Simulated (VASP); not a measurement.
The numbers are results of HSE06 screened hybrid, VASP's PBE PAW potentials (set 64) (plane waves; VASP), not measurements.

A VASP calculation is set up with these files.

INCAR:
```
SYSTEM  =  La36HO53
PREC  =  Normal; ENCUT  =  400; LREAL  =  Auto
LASPH  =  T; ISYM  =  0; NELECT  =  714.0
EDIFF  =  1E-5; NELM  =  50; NELMIN  =  4
ALGO  =  Normal; LMAXMIX  =  6
ISMEAR  =  0; SIGMA  =  0.05
GGA  =  PE; LHFCALC  =  T; AEXX  =  0.25
HFSCREEN  =  0.2; PRECFOCK  =  Fast
ISIF  =  0
LWAVE  =  F; LCHARG  =  F
```

File POSCAR:
```
La36HO53
1
   11.8208521095     0.0000000000     0.0000000000
   -5.9104260547    10.2371572038     0.0000000000
    0.0000000000     0.0000000000    12.3173448209
La O H
36 53 1
Direct
  0.2183103095   0.1033566730   0.3737159424
  0.1117065613   0.2223432973   0.1242327675
  0.2226246824   0.1116475081   0.8761471277
  0.1038097840   0.2188360979   0.6269833949
  0.2183646583   0.4482809112   0.3733826819
  0.1103079027   0.5562678093   0.1213860510
  0.2224364990   0.4445228055   0.8763152007
  0.1110834748   0.5555001858   0.6238208059
  0.2226226877   0.7779787692   0.3766711938
  0.1103983705   0.8875636336   0.1215311796
  0.2229342720   0.7782309191   0.8756103680
  0.1111824177   0.8891716462   0.6237809577
  0.5555420353   0.1112517916   0.3765184577
  0.4442932317   0.2225822786   0.1243454564
  0.5562813059   0.1107615975   0.8786844440
  0.4482184748   0.2186278820   0.6265816288
  0.5632687598   0.4484979470   0.3735435205
  0.4442231404   0.5550308130   0.1240959482
  0.5549534847   0.4444142174   0.8759287936
  0.4479834123   0.5634948862   0.6268738762
  0.5555106806   0.7774791804   0.3764561354
  0.4438451033   0.8886369534   0.1246498452
  0.5564736069   0.7796595167   0.8787955132
  0.4441511450   0.8889828861   0.6234826999
  0.8893244797   0.1113027203   0.3765423086
  0.7781885790   0.2228179440   0.1247154528
  0.8877189355   0.1106776496   0.8787951340
  0.7780341767   0.2227092252   0.6234722046
  0.8887347559   0.4441621428   0.3767027315
  0.7792438848   0.5563340673   0.1214206084
  0.8883311127   0.4437020037   0.8756059071
  0.7774050369   0.5553773024   0.6235834836
  0.8886913933   0.7780397659   0.3766889402
  0.7781861288   0.8886645655   0.1246202892
  0.8884640746   0.7780111794   0.8755244129
  0.7780721091   0.8889475478   0.6234951685
  0.2215439985   0.1094207672   0.1776051459
  0.1157308709   0.2245944243   0.3268611711
  0.0007250626   0.0006212138   0.0002364949
  0.2245408738   0.1157798312   0.6733385491
  0.1097218794   0.2216222230   0.8232230813
  0.9994983353   0.9992376585   0.4998740351
  0.2213859521   0.4452410799   0.1771206839
  0.1101828654   0.5565259743   0.3218293382
  0.0001996118   0.3332790099   0.0000232634
  0.2243627111   0.4424177594   0.6737309546
  0.1117590202   0.5548479198   0.8222599641
  0.9995658629   0.3337099248   0.5002452173
  0.2225389498   0.7779963523   0.1768885155
  0.1101950949   0.8869311815   0.3219319980
  0.9997331830   0.6665415441   0.0002375680
  0.2221363570   0.7778015136   0.6769608014
  0.1118863193   0.8905424092   0.8220484418
  0.9999367889   0.6665314094   0.5003337152
  0.5547520842   0.1120336305   0.1783527066
  0.4422146020   0.2246907495   0.3274432398
  0.3334091460   0.0008633311   0.9999384119
  0.5564448042   0.1104357801   0.6780450298
  0.4453880168   0.2217124973   0.8226362664
  0.3331383661   0.9991181845   0.5000233085
  0.5572916984   0.4453498355   0.1775081372
  0.4420600139   0.5509419540   0.3269118937
  0.3336255527   0.3333266099   0.0002906464
  0.5506968733   0.4423457368   0.6728897755
  0.4453333710   0.5576412812   0.8229900723
  0.5546553126   0.7760307591   0.1779871553
  0.4446761467   0.8890341837   0.3231834841
  0.3332378409   0.6662897091   0.0000102147
  0.5566879068   0.7800496892   0.6782898813
  0.4442676404   0.8891182024   0.8231704545
  0.3335235000   0.6672484407   0.5000992494
  0.8907465913   0.1120649440   0.1782451058
  0.7778069440   0.2220541507   0.3233577532
  0.6667872021   0.0000901823   0.0000688842
  0.8873254244   0.1104008990   0.6782414985
  0.7778454243   0.2223957108   0.8230683172
  0.6668214081   0.0001964237   0.4999094525
  0.8886913960   0.4441179503   0.1769809994
  0.7796456834   0.5565444457   0.3219472546
  0.6661031380   0.3332738986   0.0000576693
  0.8888987355   0.4447018543   0.6770835169
  0.7758421396   0.5546346510   0.8218364799
  0.6678052071   0.3337326875   0.5002846217
  0.8887825653   0.7779631831   0.1770083639
  0.7777746878   0.8891557642   0.3230915349
  0.6663544888   0.6662080883   0.0000356143
  0.8888766351   0.7776993437   0.6768629048
  0.7781235041   0.8889743490   0.8232070131
  0.6673514930   0.6677841532   0.4996309295
  0.3315320517   0.3329782295   0.5009745889
```

File KPOINTS:
```
Automatic mesh
0
Gamma
1 1 1
0 0 0
```

POTCAR, in this order: La O H (PBE.64 set). Program: vasp_gam. Read from the step before: WAVECAR.

The resulting files:

**OSZICAR**
```
       N       E                     dE             d eps       ncg     rms          rms(c)
DAV:   1    -0.883711827663E+03   -0.88371E+03   -0.51525E+01  1424   0.269E+01    0.432E+00
DAV:   2    -0.883556371113E+03    0.15546E+00   -0.28692E+00  1440   0.548E+00    0.275E+00
DAV:   3    -0.883277842880E+03    0.27853E+00   -0.14485E+00  1504   0.310E+00    0.183E+00
DAV:   4    -0.883295771739E+03   -0.17929E-01   -0.30189E-01  1632   0.133E+00    0.134E+00
DAV:   5    -0.883283700204E+03    0.12072E-01   -0.63275E-02  1640   0.687E-01    0.621E-01
DAV:   6    -0.883283747682E+03   -0.47478E-04   -0.16275E-02  1616   0.312E-01    0.345E-01
DAV:   7    -0.883283339723E+03    0.40796E-03   -0.38923E-03  1704   0.187E-01    0.236E-01
DAV:   8    -0.883283314975E+03    0.24748E-04   -0.14552E-03  1712   0.104E-01    0.159E-01
DAV:   9    -0.883283322068E+03   -0.70929E-05   -0.36649E-04  1536   0.624E-02    0.100E-01
DAV:  10    -0.883283331692E+03   -0.96238E-05   -0.90936E-05  1008   0.331E-02
   1 F= -.88328333E+03 E0= -.88328333E+03  d E =-.487998E-11
```

### OUTCAR
```
------------------------ aborting loop because EDIFF is reached ----------------------------------------
  volume of cell :     1490.55
      direct lattice vectors                 reciprocal lattice vectors
    11.820852110  0.000000000  0.000000000     0.084596270  0.048841684  0.000000000
    -5.910426055 10.237157204  0.000000000     0.000000000  0.097683369  0.000000000
     0.000000000  0.000000000 12.317344821     0.000000000  0.000000000  0.081186328
 POSITION                                       TOTAL-FORCE (eV/Angst)
 -----------------------------------------------------------------------------------
      1.96973      1.05808      4.60319        -0.002292     -0.074423     -0.204400
      0.00632      2.27616      1.53022         0.000174      0.005526      0.130686
      1.97173      1.14295     10.79181        -0.002201     -0.000001     -0.134902
     -0.06629      2.24026      7.72277        -0.067996     -0.044103      0.197355
     -0.06827      4.58912      4.59908        -0.066937      0.037352     -0.195100
     -1.98385      5.69460      1.49515         0.009214     -0.002711      0.148091
      0.00207      4.55065     10.79388         0.001359     -0.001509     -0.139714
     -1.97014      5.68674      7.68382        -0.025137      0.013045      0.136780
     -1.96660      7.96429      4.63959         0.001621      0.003322     -0.159660
     -3.94088      9.08613      1.49694        -0.000440      0.007193      0.139273
     -1.96440      7.96687     10.78519         0.000604      0.001835     -0.148486
     -3.94111      9.10259      7.68333         0.002948     -0.026303      0.136552
      5.90943      1.13890      4.63771         0.020823     -0.013179     -0.134231
      3.93637      2.27861      1.53161        -0.004462      0.002099      0.129250
      5.92107      1.13388     10.82306        -0.007179      0.000474     -0.143932
      4.00614      2.23813      7.71782         0.066992     -0.041982      0.204362
      4.00750      4.59134      4.60106         0.067042      0.039244     -0.197539
      1.97063      5.68194      1.52853        -0.001346     -0.001265      0.136560
      3.93335      4.54954     10.78912         0.003264     -0.003396     -0.128104
      1.96505      5.76859      7.72142         0.003847      0.078279      0.191196
      1.97138      7.95918      4.63694        -0.000359      0.027032     -0.137139
     -0.00560      9.09712      1.53536        -0.001621     -0.003426      0.146850
      1.96987      7.98150     10.82443        -0.000444     -0.014396     -0.147978
     -0.00402      9.10066      7.67965        -0.003232     -0.004444      0.161485
      9.85473      1.13942      4.63800        -0.027124     -0.013564     -0.138369
      7.88190      2.28102      1.53616        -0.003017      0.007767      0.142969
      9.83944      1.13302     10.82442         0.004170     -0.000296     -0.145669
      7.88072      2.27991      7.67952        -0.000434      0.003540      0.158134
      7.88041      4.54696      4.63998         0.000142     -0.001365     -0.157253
      5.92316      5.69528      1.49558        -0.008684     -0.005638      0.147464
      7.87836      4.54225     10.78514         0.000615      0.005080     -0.145345
      5.90707      5.68548      7.68089         0.028787      0.014124      0.143771
      5.90654      7.96492      4.63981        -0.002801      0.001807     -0.157109
      3.94644      9.09740      1.53499         0.002561     -0.002869      0.144868
      5.90402      7.96462     10.78414        -0.001000      0.003819     -0.146034
      3.94342      9.10030      7.67980         0.002154     -0.002989      0.162048
      1.97212      1.12016      2.18762        -0.000885      0.009740     -0.003272
      0.04059      2.29921      4.02606         0.018921      0.003457      0.062074
      0.00490      0.00636      0.00291        -0.000446      0.003401      0.002723
      1.96996      1.18526      8.29374        -0.000426      0.011638     -0.061582
     -0.01288      2.26878     10.13992        -0.000366      0.007199     -0.008570
      5.90900     10.22935      6.15712        -0.005097      0.003531      0.003656
     -0.01459      4.55800      2.18166         0.008542      0.007550     -0.000878
     -1.98685      5.69724      3.96408         0.033138     -0.024774      0.034697
     -1.96746      3.41183      0.00029         0.009382     -0.006416      0.000199
      0.03728      4.52910      8.29858         0.007125      0.008228     -0.057560
     -1.95830      5.68007     10.12806         0.004803     -0.006757      0.011527
      9.84335      3.41624      6.16169         0.002899     -0.009664     -0.004220
     -1.96769      7.96447      2.17880         0.009824     -0.005698     -0.041701
     -3.93954      9.07965      3.96535        -0.003798      0.042515      0.038508
      7.87815      6.82349      0.00293        -0.004691      0.009503     -0.009008
     -1.97130      7.96248      8.33836         0.009944     -0.004848     -0.019444
     -3.94089      9.11662     10.12545         0.003302      0.010961      0.014579
      7.88062      6.82339      6.16278        -0.002362      0.008541      0.003690
      5.89548      1.14691      2.19683        -0.005949     -0.004317     -0.017034
      3.89934      2.30019      4.03323         0.004348      0.003968      0.055966
      3.93608      0.00884     12.31659        -0.007817      0.002851      0.004292
      5.92493      1.13055      8.35171        -0.038665      0.014241     -0.033815
      3.95445      2.26971     10.13269        -0.000924      0.010066      0.001067
     -1.96723     10.22813      6.15896        -0.006457      0.000806      0.002634
      3.95546      4.55912      2.18643        -0.015590     -0.000744     -0.001595
      1.96922      5.64008      4.02669         0.009572     -0.010947      0.055086
      1.97364      3.41232      0.00358        -0.004218     -0.003075     -0.004832
      3.89525      4.52836      8.28822        -0.010324      0.001970     -0.056669
      1.96832      5.70866     10.13705         0.005366     -0.019564     -0.000173
      1.96983      7.94435      2.19233        -0.005740     -0.005549     -0.007909
      0.00188      9.10118      3.98076        -0.001839      0.003440      0.027451
      0.00110      6.82091      0.00013         0.000917     -0.002113     -0.000975
      1.97010      7.98549      8.35473        -0.008726     -0.058574     -0.032758
     -0.00345      9.10204     10.13927         0.002966      0.001038      0.045437
     -0.00119      6.83073      6.15989        -0.006553      0.003816      0.002901
      9.86703      1.14723      2.19551         0.003690      0.004244     -0.018514
      7.88191      2.27320      3.98291        -0.010471      0.009811      0.021691
      7.88146      0.00092      0.00085         0.006288     -0.000543      0.007298
      9.83643      1.13019      8.35413         0.030742      0.017675     -0.034045
      7.88034      2.27670     10.13802        -0.008156      0.010263      0.044463
      7.88124      0.00201      6.15756         0.006966     -0.002188     -0.003159
      7.88016      4.54651      2.17994         0.005608      0.005269     -0.039641
      5.92666      5.69743      3.96554        -0.043216     -0.032318      0.038340
      5.90412      3.41178      0.00071        -0.005099     -0.000957     -0.002373
      7.87916      4.55248      8.33987         0.008566     -0.000345     -0.022970
      5.89299      5.67788     10.12284        -0.001996     -0.010424      0.018568
      5.92152      3.41647      6.16218        -0.000998     -0.000400     -0.005957
      5.90807      7.96413      2.18027        -0.003460     -0.000405     -0.039846
      3.93867      9.10243      3.97963        -0.000400     -0.004904      0.024218
      3.93930      6.82008      0.00044         0.000158      0.002631     -0.000245
      5.91074      7.96143      8.33715        -0.001539     -0.000232     -0.022160
      3.94387      9.10057     10.13972        -0.005201     -0.002909      0.046590
      3.94177      6.83621      6.15413         0.008373      0.004444      0.010296
      1.95095      3.40875      6.17068         0.020358      0.002187     -0.023777
 -----------------------------------------------------------------------------------
    total drift:                                0.002003      0.011221     -0.014295
  FREE ENERGIE OF THE ION-ELECTRON SYSTEM (eV)
  ---------------------------------------------------
  free  energy   TOTEN  =      -883.2833316916 eV

  energy  without entropy=     -883.2833316916  energy(sigma->0) =     -883.28333169

  exchange ACFDT corr.  =         0.00000000  see jH, gK, PRB 81, 115126
```
(Selected blocks of OUTCAR.)

**OUTCAR**
```
 val. band max:        4.9132790795   @ k =   0.0000   0.0000   0.0000

 cond. band min:      10.1402952527   @ k =   0.0000   0.0000   0.0000


 Fermi energy:         5.1503327825

 k-point     1 :       0.0000    0.0000    0.0000
  band No.  band energies     occupation
      1     -26.8962      2.00000
      2     -26.8015      2.00000
      3     -26.7657      2.00000
      4     -26.7653      2.00000
      5     -26.7503      2.00000
      6     -26.7358      2.00000
      7     -26.7300      2.00000
      8     -26.7292      2.00000
      9     -26.7192      2.00000
     10     -26.7036      2.00000
     11     -26.7026      2.00000
     12     -26.6756      2.00000
     13     -26.6752      2.00000
     14     -26.6743      2.00000
     15     -26.6572      2.00000
     16     -26.6451      2.00000
     17     -26.6442      2.00000
     18     -26.6436      2.00000
     19     -26.6371      2.00000
     20     -26.6244      2.00000
     21     -26.6235      2.00000
     22     -26.6224      2.00000
     23     -26.6217      2.00000
     24     -26.6208      2.00000
     25     -26.6036      2.00000
     26     -26.6025      2.00000
     27     -26.5926      2.00000
     28     -26.5915      2.00000
     29     -26.5805      2.00000
     30     -26.5767      2.00000
     31     -26.5761      2.00000
     32     -26.5617      2.00000
     33     -26.5615      2.00000
     34     -26.5595      2.00000
     35     -26.5584      2.00000
     36     -26.5580      2.00000
     37     -14.0296      2.00000
     38     -14.0288      2.00000
     39     -14.0174      2.00000
     40     -14.0166      2.00000
     41     -13.9417      2.00000
     42     -13.9156      2.00000
     43     -13.9148      2.00000
     44     -13.8916      2.00000
     45     -13.8913      2.00000
     46     -13.8768      2.00000
     47     -13.8592      2.00000
     48     -13.8592      2.00000
     49     -13.8324      2.00000
     50     -13.8237      2.00000
     51     -13.8234      2.00000
...
```

The cell is charged, with a uniform compensating background. The supercell is sampled at Γ alone, which is coarse: total energies, pressure and levels can be off, energies of defects by several tenths of an eV.

The cell is a supercell with a defect, built from a database entry that may be metastable or hypothetical: H_O4, charge +1. The cell's shape comes from a PBE relaxation. The run is not spin-polarised, so no state with unpaired spins was tried.
